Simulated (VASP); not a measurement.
# Li (Im-3m) in VASP: notebook

One crystal, Li, is run at these levels: PBE; tasks: single point.

Everything below comes from runs of VASP 6.6.1. Logs are shortened: lines on timing, memory, paths and dates and some standing lists are left out, and cuts for length are marked.

**1. The crystal as given**

Symmetry: Im-3m, No. 229, cubic system. Conventional cell: a = 3.431 Å, b = 3.431 Å, c = 3.431 Å, α = 90.00°, β = 90.00°, γ = 90.00°. Li (site symmetry m-3m) has 8 Li at 2.97 Å as nearest neighbours.

**2. Single point, PBE**

File INCAR:

```
SYSTEM = Li
ALGO = Normal ; EDIFF = 1E-6
ENCUT = 520 ; GGA = PE
ISIF = 2 ; ISMEAR = 1
LASPH = .True. ; LCHARG = .False.
LREAL = .False. ; LWAVE = .False.
NBANDS = 8 ; NELM = 100
PREC = Accurate ; SIGMA = 0.2
```

File KPOINTS:

```
k-points
0
Gamma
  13 13 13
  0 0 0
```

File POSCAR:

```
Li
1.0
   -1.7154150880      1.7154150880      1.7154150880
    1.7154150880     -1.7154150880      1.7154150880
    1.7154150880      1.7154150880     -1.7154150880
Li
1
Direct
    0.0000000000      0.0000000000      0.0000000000
```

Potentials or basis: VASP PAW PBE potentials, release 64 (Li_sv).

On the command line:

```
cat potpaw_PBE.64/Li_sv/POTCAR > POTCAR
mpirun -np 1 vasp_std > vasp.out
```

OUTCAR:

```text
SYSTEM = Li
   EDIFF = 1E-6
   ENCUT = 520
   GGA = PE
   ISIF = 2
   ISMEAR = 1
   LASPH = .True.
   LREAL = .False.
   NELM = 100
   PREC = Accurate

 ion  position               nearest neighbor table
   1  0.000  0.000  0.000-

  LATTYP: Found a body centered cubic cell.
 ALAT       =     3.4308301760

  Lattice vectors:

 A1 = (  -1.7154150880,   1.7154150880,   1.7154150880)
 A2 = (   1.7154150880,  -1.7154150880,   1.7154150880)
 A3 = (   1.7154150880,   1.7154150880,  -1.7154150880)

Analysis of symmetry for initial positions (statically):
=====================================================================
 Subroutine PRICEL returns:
 Original cell was already a primitive cell.

 Routine SETGRP: Setting up the symmetry group for a
 body centered cubic supercell.

 Subroutine GETGRP returns: Found 48 space group operations
 (whereof 48 operations were pure point group operations)
 out of a pool of 48 trial point group operations.

The static configuration has the point symmetry O_h .

Analysis of symmetry for dynamics (positions and initial velocities):
=====================================================================
 Subroutine PRICEL returns:
 Original cell was already a primitive cell.

 Routine SETGRP: Setting up the symmetry group for a
 body centered cubic supercell.

 Subroutine GETGRP returns: Found 48 space group operations
 (whereof 48 operations were pure point group operations)
 out of a pool of 48 trial point group operations.

The dynamic configuration has the point symmetry O_h .

 Subroutine INISYM returns: Found 48 space group operations
 (whereof 48 operations are pure point group operations),
 and found     1 'primitive' translations

----------------------------------------------------------------------------------------

                                     Primitive cell

  volume of cell :      20.1915

  direct lattice vectors                    reciprocal lattice vectors
    -1.715415088  1.715415088  1.715415088     0.000000000  0.291474643  0.291474643
     1.715415088 -1.715415088  1.715415088     0.291474643  0.000000000  0.291474643
     1.715415088  1.715415088 -1.715415088     0.291474643  0.291474643  0.000000000

  length of vectors
     2.971186088  2.971186088  2.971186088     0.412207393  0.412207393  0.412207393

  position of ions in fractional coordinates (direct lattice)
     0.000000000  0.000000000  0.000000000

  ion indices of the primitive-cell ions
   primitive index   ion index
                 1           1

----------------------------------------------------------------------------------------

 KPOINTS: k-points

Automatic generation of k-mesh.
 Grid dimensions read from file:
 generate k-points for:   13   13   13

 Generating k-lattice:

  Cartesian coordinates                     Fractional coordinates (reciprocal lattice)
     0.000000000  0.022421126  0.022421126     0.076923077  0.000000000  0.000000000
     0.022421126  0.000000000  0.022421126     0.000000000  0.076923077  0.000000000
     0.022421126  0.022421126  0.000000000     0.000000000  0.000000000  0.076923077

  Length of vectors
     0.031708261  0.031708261  0.031708261

  Shift w.r.t. Gamma in fractional coordinates (k-lattice)
     0.000000000  0.000000000  0.000000000

 Subroutine IBZKPT returns following result:
 ===========================================

 Found     84 irreducible k-points:

 Following reciprocal coordinates:
            Coordinates               Weight
  0.000000  0.000000  0.000000      1.000000
  0.076923  0.000000  0.000000     12.000000
  0.153846  0.000000  0.000000     12.000000
  0.230769  0.000000  0.000000     12.000000
  0.307692  0.000000  0.000000     12.000000
  0.384615  0.000000  0.000000     12.000000
[... 16 lines left out ...]
  0.153846  0.076923  0.076923     24.000000
  0.230769  0.076923  0.076923     24.000000
 [... further k-points ...]
   k-points           NKPTS =     84   k-points in BZ     NKDIM =     84   number of bands    NBANDS=      8
   number of dos      NEDOS =    301   number of ions     NIONS =      1
   total plane-waves  NPLWV =  13824
   dimension x,y,z NGX =    24 NGY =   24 NGZ =   24
   dimension x,y,z NGXF=    48 NGYF=   48 NGZF=   48
   ions per type =               1
   NGX,Y,Z   is equivalent  to a cutoff of  13.43, 13.43, 13.43 a.u.
   NGXF,Y,Z  is equivalent  to a cutoff of  26.86, 26.86, 26.86 a.u.
 SYSTEM =  Li
   PREC   = accura    normal or accurate (medium, high low for compatibility)
   ISTART =      0    job   : 0-new  1-cont  2-samecut
   ICHARG =      2    charge: 1-file 2-atom 10-const
   ISPIN  =      1    spin polarized calculation?
   LNONCOLLINEAR =      F non collinear calculations
   LSORBIT =      F    spin-orbit coupling
   LASPH  =      T    aspherical Exc in radial PAW
   ENCUT  =  520.0 eV  38.22 Ry    6.18 a.u.   5.52  5.52  5.52*2*pi/ulx,y,z
   NELM   =    100;   NELMIN=  2; NELMDL= -5     # of ELM steps
   EDIFF  = 0.1E-05   stopping-criterion for ELM
   LREAL  =      F    real-space projection
   EDIFFG = 0.1E-04   stopping-criterion for IOM
   NSW    =      0    number of steps for IOM
   IBRION =     -1    ionic relax: 0-MD 1-quasi-New 2-CG
   NFREE  =      0    steps in history (QN), initial steepest desc. (CG)
   ISIF   =      2    stress and relaxation
   ISYM   =      2    0-nonsym 1-usesym 2-fastsym
   POTIM  = 0.5000    time-step for ionic-motion
   TEBEG  =    0.0;   TEEND  =   0.0 temperature during run
   PSTRESS=    0.0 pullay stress
   NELECT =       3.0000    total number of electrons
   NUPDOWN=      -1.0000    fix difference up-down
   EMIN   =  10.00;   EMAX   =-10.00  energy-range for DOS
   EFERMI =   0.00;   METHOD = LEGACY
   ISMEAR =     1;   SIGMA  =   0.20  broadening in eV -4-tet -1-fermi 0-gaus
   EFERMI_NEDOS =   21; number of points for ismear=-14 and -15
   IALGO  =     38    algorithm
   IMIX   =      4    mixing-type and parameters
     AMIX     =   0.40;   BMIX     =  1.00
     AMIX_MAG =   1.60;   BMIX_MAG =  1.00
  volume/ion in A,a.u.               =      20.19       136.26
  Fermi-wavevector in a.u.,A,eV,Ry     =   0.867080  1.638544 10.229246  0.751828
  Thomas-Fermi vector in A             =   1.985563
   LORBIT       =      0    0 simple, 1 ext, 2 COOP (PROOUT), +10 PAW based schemes
   GGA     = PE    functional components
   LHFCALC =     F    Hartree Fock is set to
   AEXX    =    0.0000 exact exchange contribution
   IVDW    =     0    specifies the selected vdW correction
   LEPSILON=     F    determine dielectric tensor
   LRPA    =     F    only Hartree local field effects (RPA)
 non-spin polarized calculation
 Methfessel and Paxton  Order N= 1 SIGMA  =   0.20
  energy-cutoff  :      520.00
  volume of cell :       20.19
 maximum number of plane-waves:       559
 NGX is ok and might be reduce to    24
   NGX = 11   NGY = 11   NGZ = 11

 number of electron       3.0000001 magnetization

 Free energy of the ion-electron system (eV)
  ---------------------------------------------------
  ext. energy  EPLUGINS =         0.00000000
  ---------------------------------------------------
  free energy    TOTEN  =        -1.90538352 eV

  energy without entropy =       -1.90587877  energy(sigma->0) =       -1.90554860

 E-fermi :   0.7002     XC(G=0):  -7.0536

 val. band max:        0.6588067968   @ k =  -0.3846   0.4615   0.0769
 cond. band min:       0.7054336746   @ k =   0.4615   0.0000   0.0000
 fundamental gap:      0.0466268778
 Fermi energy:         0.7002416688

 k-point     1 :       0.0000    0.0000    0.0000
  band No.  band energies     occupation
      1     -45.8867      2.00000
      2      -2.9293      2.00000
      3      15.2818      0.00000
      4      15.2818      0.00000
      5      15.2819      0.00000
      6      20.0612      0.00000
      7      20.0612      0.00000
      8      20.0612      0.00000

 k-point     2 :       0.0769    0.0000    0.0000
  band No.  band energies     occupation
      1     -45.8855      2.00000
      2      -2.8171      2.00000
      3      14.5144      0.00000
      4      14.7369      0.00000
      5      15.0854      0.00000
      6      18.5817      0.00000
      7      18.7927      0.00000
      8      20.1620      0.00000

 k-point     3 :       0.1538    0.0000    0.0000
  band No.  band energies     occupation
      1     -45.8825      2.00000
      2      -2.4805      2.00000
      3      12.4304      0.00000
      4      13.6936      0.00000
      5      14.5516      0.00000
      6      17.3317      0.00000
      7      17.6344      0.00000
      8      19.8712      0.00000

 k-point     4 :       0.2308    0.0000    0.0000
  band No.  band energies     occupation
      1     -45.8780      2.00000
      2      -1.9199      2.00000
      3       9.9611      0.00000
      4      12.6900      0.00000
      5      13.8685      0.00000
      6      16.1391      0.00000
      7      17.3944      0.00000
      8      20.1997      0.00000

 k-point     5 :       0.3077    0.0000    0.0000
  band No.  band energies     occupation
      1     -45.8733      2.00000
      2      -1.1437      2.00000
      3       7.6220      0.00000
      4      11.8885      0.00000
      5      13.2375      0.00000
      6      15.2398      0.00000
      7      17.4519      0.00000
      8      20.9749      0.00000

 k-point     6 :       0.3846    0.0000    0.0000
  band No.  band energies     occupation
      1     -45.8694      2.00000
      2      -0.1942      2.00000
      3       5.5959      0.00000
      4      11.3396      0.00000
      5      12.7751      0.00000
      6      14.6390      0.00000
      7      17.6338      0.00000
      8      22.0415      0.00000

 k-point     7 :       0.4615    0.0000    0.0000
  band No.  band energies     occupation
      1     -45.8672      2.00000
      2       0.7054      0.95608
      3       4.1505     -0.00000
      4      11.0618      0.00000
      5      12.5340      0.00000
      6      14.3383      0.00000
      7      17.7873      0.00000
      8      23.0860      0.00000

 k-point     8 :       0.0769    0.0769    0.0000
  band No.  band energies     occupation
      1     -45.8834      2.00000
      2      -2.5927      2.00000
      3      13.5240      0.00000
      4      13.5558      0.00000
      5      14.4726      0.00000
      6      17.7909      0.00000
      7      18.0632      0.00000
      8      19.9406      0.00000

 k-point     9 :       0.1538    0.0769    0.0000
  band No.  band energies     occupation
      1     -45.8796      2.00000
      2      -2.1432      2.00000
      3      11.2180      0.00000
      4      12.5062      0.00000
      5      13.6539      0.00000
      6      17.4159      0.00000
      7      17.4835      0.00000
      8      20.0592      0.00000

 k-point    10 :       0.2308    0.0769    0.0000
  band No.  band energies     occupation
      1     -45.8751      2.00000
      2      -1.4715      2.00000
      3       8.7932      0.00000
      4      11.6336      0.00000
      5      12.8684      0.00000
      6      16.7414      0.00000
      7      17.4776      0.00000
      8      20.5877      0.00000
[... 78 lines left out ...]
 k-point    18 :       0.2308    0.2308    0.0000
  band No.  band energies     occupation
      1     -45.8683      2.00000
      2       0.0948      2.00016
      3       6.3074      0.00000
      4       8.3546      0.00000
      5      11.7165      0.00000
      6      17.9317      0.00000
      7      18.7632      0.00000
      8      22.4956      0.00000

 k-point    19 :       0.3077    0.2308    0.0000
  band No.  band energies     occupation
      1     -45.8659      2.00000
      2       1.1491     -0.00671
      3       4.7557      0.00000
      4       7.6911      0.00000
      5      11.4317      0.00000
      6      18.2693      0.00000
      7      19.4135      0.00000
      8      22.3134      0.00000

 k-point    20 :       0.3846    0.2308   -0.0000
  band No.  band energies     occupation
      1     -45.8651      2.00000
      2       1.8838     -0.00000
      3       3.8198     -0.00000
      4       7.5007      0.00000
      5      11.3345      0.00000
      6      18.3577      0.00000
      7      20.0488      0.00000
      8      21.3533      0.00000

 k-point    21 :       0.3077    0.3077    0.0000
  band No.  band energies     occupation
      1     -45.8647      2.00000
      2       2.2714     -0.00000
      3       3.6620     -0.00000
      4       6.9074      0.00000
      5      11.2898      0.00000
      6      19.2280      0.00000
      7      19.8896      0.00000
      8      20.8842      0.00000

 k-point    22 :       0.0769    0.0769    0.0769
  band No.  band energies     occupation
      1     -45.8806      2.00000
      2      -2.2562      2.00000
      3      12.4900      0.00000
      4      12.4900      0.00000
      5      12.6478      0.00000
      6      18.0809      0.00000
      7      18.0809      0.00000
      8      21.4519      0.00000

 k-point    23 :       0.1538    0.0769    0.0769
  band No.  band energies     occupation
      1     -45.8766      2.00000
      2      -1.6948      2.00000
      3      10.0405      0.00000
      4      11.4734      0.00000
      5      11.8224      0.00000
      6      18.1859      0.00000
      7      18.3841      0.00000
      8      21.2978      0.00000

 k-point    24 :       0.2308    0.0769    0.0769
  band No.  band energies     occupation
      1     -45.8723      2.00000
      2      -0.9142      2.00000
      3       7.7052      0.00000
      4      10.6637      0.00000
      5      11.1770      0.00000
      6      17.9789      0.00000
      7      18.6077      0.00000
      8      21.6269      0.00000

 [... further k-points ...]
[... 5 lines left out ...]
  --------------------------------------------------------------------------------------
  -------------------------------------------------------------------------------------
  Total       -0.0070608     -0.0070608     -0.0070608      0.0000000      0.0000000     -0.0000000
  in kB       -0.5602728     -0.5602728     -0.5602728      0.0000000      0.0000000     -0.0000000
  external PRESSURE =      -0.5602728 kB  Pullay stress =       0.0000000 kB

 VOLUME and BASIS-vectors are now :
 -----------------------------------------------------------------------------
  energy-cutoff  :      520.00
  volume of cell :       20.19
      direct lattice vectors                 reciprocal lattice vectors
    -1.715415088  1.715415088  1.715415088     0.000000000  0.291474643  0.291474643
     1.715415088 -1.715415088  1.715415088     0.291474643  0.000000000  0.291474643
     1.715415088  1.715415088 -1.715415088     0.291474643  0.291474643  0.000000000

 POSITION                                       TOTAL-FORCE (eV/Angst)
 -----------------------------------------------------------------------------------
      0.00000      0.00000      0.00000         0.000000      0.000000     -0.000000
 -----------------------------------------------------------------------------------
    total drift:                               -0.000000      0.000000      0.000000

  FREE ENERGIE OF THE ION-ELECTRON SYSTEM (eV)
  ---------------------------------------------------
  free  energy   TOTEN  =        -1.9053835212 eV

  energy  without entropy=       -1.9058787666  energy(sigma->0) =       -1.90554860
```

Run time: 4.5 s. Hardware: 1 thread of Intel Xeon Platinum 8488C (Sapphire Rapids), shared host; peak memory 0.13 GiB.

Results:

| Property | Result |
| --- | --- |
| Free energy | -1.9054 eV |
| Band gap on the k mesh | none (metal or under the smearing width) |

Levels at points of the mesh, in eV from the Fermi level:
```csv
k point,band 1,band 2,band 3,band 4
"(0.00, 0.00, 0.00)",-46.59,-3.63,14.58,14.58
```

Caveat: the cutoff is under 1.25 times the usual one of these potentials, so pressure, stress and relaxed cells hold a basis-set (Pulay) error.

**3. Single point, PBE**

File INCAR:

```
ALGO     = Normal         # electronic algorithm
EDIFF    = 1E-6           # SCF threshold, eV
ENCUT    = 520            # plane-wave cutoff, eV
GGA      = PE             # functional
ISIF     = 2              # what is computed and relaxed
ISMEAR   = 1              # smearing method
LASPH    = True           # aspherical terms in the spheres
LCHARG   = True           # write CHGCAR
LELF     = True           # ELF
LREAL    = False          # projectors in reciprocal space
LVHAR    = True         
LWAVE    = False          # write WAVECAR
NBANDS   = 8              # bands
NELM     = 80             # most SCF steps
PREC     = Accurate       # precision mode
SIGMA    = 0.3            # smearing width, eV
```

File KPOINTS:

```
k-points
0
Gamma
  13 13 13
```

POSCAR is that of step 2.

Potentials or basis: VASP PAW PBE potentials, release 64 (Li_sv).

On the command line:

```
cat potpaw_PBE.64/Li_sv/POTCAR > POTCAR
mpirun -np 1 vasp_std > vasp.out
```

Run time: 4.8 s. Hardware: 1 thread of Intel Xeon Platinum 8488C (Sapphire Rapids), shared host; peak memory 0.13 GiB.

It converged, with:

* Free energy: -1.9051 eV
* Band gap on the k mesh: none (metal or under the smearing width)

Levels at points of the mesh, in eV from the Fermi level:
```csv
k point,band 1,band 2,band 3,band 4,band 5,band 6
"(0.00, 0.00, 0.00)",-46.58,-3.62,14.59,14.59,14.59,19.37
```

Caveat: the cutoff is under 1.25 times the usual one of these potentials, so pressure, stress and relaxed cells hold a basis-set (Pulay) error.

**4. Single point, PBE**

File INCAR:

```
SYSTEM = Li
ALGO = Normal
EDIFF = 1E-6
ENCUT = 520
GGA = PE
ISIF = 2
ISMEAR = 1
LASPH = .TRUE.
LCHARG = .FALSE.
LREAL = .FALSE.
LWAVE = .FALSE.
NBANDS = 8
NELM = 100
PREC = Accurate
SIGMA = 0.6
```

File KPOINTS:

```
k-points
0
G
  13 13 13
  0 0 0
```

POSCAR is that of step 3.

On the command line:

```
cat potpaw_PBE.64/Li_sv/POTCAR > POTCAR
mpirun -np 1 vasp_std > vasp.out
```

It took 4.6 s on 1 thread of Intel Xeon Platinum 8488C (Sapphire Rapids), shared host; peak memory 0.13 GiB.

Results (log left out):

| Item | Value |
| --- | --- |
| Free energy | -1.9049 eV |
| Band gap on the k mesh | none (metal or under the smearing width) |

Levels at points of the mesh, in eV from the Fermi level:
| k point | band 1 | band 2 | band 3 | band 4 |
| --- | --- | --- | --- | --- |
| (0.00, 0.00, 0.00) | -46.53 | -3.58 | 14.64 | 14.64 |

Caveat: the cutoff is under 1.25 times the usual one of these potentials, so pressure, stress and relaxed cells hold a basis-set (Pulay) error.

**5. The runs side by side**

| smearing | gap on the mesh (eV) |
| --- | --- |
| methfessel-paxton 0.2 eV | none |
| methfessel-paxton 0.3 eV | none |
| methfessel-paxton 0.6 eV | none |

Alike in all rows: task single point; level PBE; potentials or basis VASP PAW PBE potentials, release 64 (Li_sv); no spin polarisation; cell as given; k mesh 13 × 13 × 13; cutoff (eV) 520.

Every run on the cell as given and a fine mesh finds a metal.

Caveats: the cutoff is under 1.25 times the usual one of these potentials, so pressure, stress and relaxed cells hold a basis-set (Pulay) error.

Absolute energies hang on the potentials; compare differences alone.
